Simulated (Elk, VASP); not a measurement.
An input for Elk (LDA (PW92), spin-orbit coupling in second variation, all-electron FP-LAPW, Elk's shipped species files, default APW+lo basis):

```
tasks
  0

spinorb
  .true.

lmaxi
  3

nempty
  10

stype
  0

swidth
  0.00183747

maxscl
  100

scale
  11.73258491

avec
   -0.2659294521    0.2659294521    0.9265867758
    0.2659294521   -0.2659294521    0.9265867758
    0.2659294521    0.2659294521   -0.9265867758

atoms
  2
  'Hf.in'
  2
  0.6657300000  0.6657300000  0.0000000000    0.0 0.0 0.0
  0.3342700000  0.3342700000  0.0000000000    0.0 0.0 0.0
  'Hg.in'
  1
  0.0000000000  0.0000000000  0.0000000000    0.0 0.0 0.0

ngridk
  10 10 10
```

Problem. Write the VASP files for the same calculation.

Solution. One set of files that does it:

POSCAR:
```
Hf2Hg
1.0
 -1.6510540000   1.6510540000   5.7528220000
  1.6510540000  -1.6510540000   5.7528220000
  1.6510540000   1.6510540000  -5.7528220000
Hf Hg
2 1
Cartesian
  0.0000000000  -0.0000000000   7.6596523801
 -0.0000000000   0.0000000000   3.8459916199
  0.0000000000   0.0000000000   0.0000000000
```

**KPOINTS**
```
Automatic mesh
0
Gamma
10 10 10
0 0 0
```

**INCAR**
```
ALGO = Normal
EDIFF = 1E-6
ENCUT = 300
GGA_COMPAT = .FALSE.
ISIF = 2
ISMEAR = 0
LASPH = .TRUE.
LCHARG = .FALSE.
LMAXMIX = 6
LNONCOLLINEAR = .TRUE.
LORBIT = 11
LREAL = .FALSE.
LSORBIT = .TRUE.
LWAVE = .FALSE.
MAGMOM = 9*0.0
NELM = 100
PREC = Accurate
SIGMA = 0.05
SYSTEM = Hf2Hg
```

POTCAR, in this order: Hf_pv Hg (LDA.64 set). Program: vasp_ncl.

Both are inputs of real runs that ended normally. What can't carry over is the choice of potentials or basis and its cut-off, and each code's defaults.

VASP also gives the stress here, which the Elk input doesn't ask for.

VASP's LDA is the Perdew-Zunger fit; the other code's may be Perdew-Wang, which differs slightly.

The structure comes from a computed database's Hf2Hg entry; how it stands against other phases isn't given here. The cell was not relaxed at this level, and it may have been scaled.
